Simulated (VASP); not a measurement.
Method: PBE GGA, VASP's PBE PAW potentials (set 64) (plane waves; VASP).

The input files of a VASP run:

**POSCAR**
```
CdS
1
    0.0000000000     2.9100000000     2.9100000000
    2.9100000000     0.0000000000     2.9100000000
    2.9100000000     2.9100000000     0.0000000000
Cd S
1 1
Direct
  0.0000000000   0.0000000000   0.0000000000
  0.2500000000   0.2500000000   0.2500000000
```

INCAR:
```
SYSTEM = CdS
PREC = Normal
ENCUT = 500
EDIFF = 1E-8
NELM = 1
ALGO = Exact
LREAL = .FALSE.
LASPH = .TRUE.
ISMEAR = 0
SIGMA = 0.01
GGA = PE
LWAVE = .TRUE.
LCHARG = .FALSE.
NBANDS = 240
LOPTICS = .TRUE.
```

File KPOINTS:
```
Automatic mesh
0
gamma
  4 4 4
```

POTCAR, in this order: Cd_sv_GW S_GW (PBE.64 set). Program: vasp_std. Read from the step before: WAVECAR.

Output

OSZICAR:
```
       N       E                     dE             d eps       ncg     rms          rms(c)
DIA:   1    -0.615097612507E+01   -0.61510E+01    0.00000E+00     0   0.000E+00
   1 F= -.61509761E+01 E0= -.61509761E+01  d E =0.000000E+00
 imaginary and real dielectric function
```

File OUTCAR:
```


 plasma frequency squared (from intraband transitions) (eV^2)
  --------------------------------------------------------------------------------------
       0.000       0.000       0.000
       0.000       0.000       0.000
       0.000       0.000       0.000

 plasma frequency squared (from interband transitions, int dw w eps(2)(w)) (eV^2)
  --------------------------------------------------------------------------------------
     640.301       0.000       0.000      -0.000      -0.000       0.000
       0.000       0.000     640.301       0.000       0.000      -0.000
      -0.000      -0.000       0.000       0.000     640.301       0.000
```
(Selected blocks of OUTCAR.)

**OUTCAR**
```
 val. band max:        2.9572058970   @ k =   0.0000   0.0000   0.0000

 cond. band min:       4.1027924031   @ k =   0.0000   0.0000   0.0000



 k-point     1 :       0.0000    0.0000    0.0000
  band No.  band energies     occupation
      1     -98.3952      2.00000
      2     -59.4678      2.00000
      3     -59.4678      2.00000
      4     -59.4678      2.00000
      5      -9.4491      2.00000
      6      -4.8107      2.00000
      7      -4.8107      2.00000
      8      -4.8107      2.00000
      9      -4.3238      2.00000
     10      -4.3238      2.00000
     11       2.9572      2.00000
     12       2.9572      2.00000
     13       2.9572      2.00000
     14       4.1028      0.00000
     15       9.4732      0.00000
     16       9.4732      0.00000
     17       9.4732      0.00000
     18      14.3356      0.00000
     19      14.3356      0.00000
     20      14.4297      0.00000
     21      16.2434      0.00000
     22      16.2434      0.00000
     23      16.2434      0.00000
     24      18.5464      0.00000
     25      25.7076      0.00000
     26      25.7076      0.00000
     27      25.7076      0.00000
     28      27.6553      0.00000
     29      27.6553      0.00000
     30      27.6553      0.00000
     31      29.2006      0.00000
     32      29.2006      0.00000
     33      29.2006      0.00000
     34      29.3810      0.00000
     35      29.3810      0.00000
     36      36.7150      0.00000
     37      38.3241      0.00000
     38      38.3241      0.00000
     39      38.4981      0.00000
     40      38.4981      0.00000
     41      38.4981      0.00000
     42      38.7799      0.00000
     43      42.5416      0.00000
     44      42.5416      0.00000
     45      42.5416      0.00000
     46      42.7836      0.00000
     47      42.7836      0.00000
     48      42.7836      0.00000
     49      43.6275      0.00000
     50      43.6275      0.00000
     51      43.6275      0.00000
     52      45.3216      0.00000
...
```

This step diagonalises the Hamiltonian once, starting from the orbitals read in, to get many empty bands. It does not iterate the density to self-consistency, so its total energy is only as good as the density of those orbitals.

The compound is CdS in the zinc blende structure, a metastable form; wurtzite is the usual one. The cell was not relaxed at this level. The k-mesh is coarse (spacing up to 0.47 per Å, 2π included), so the numbers may not be converged in it.
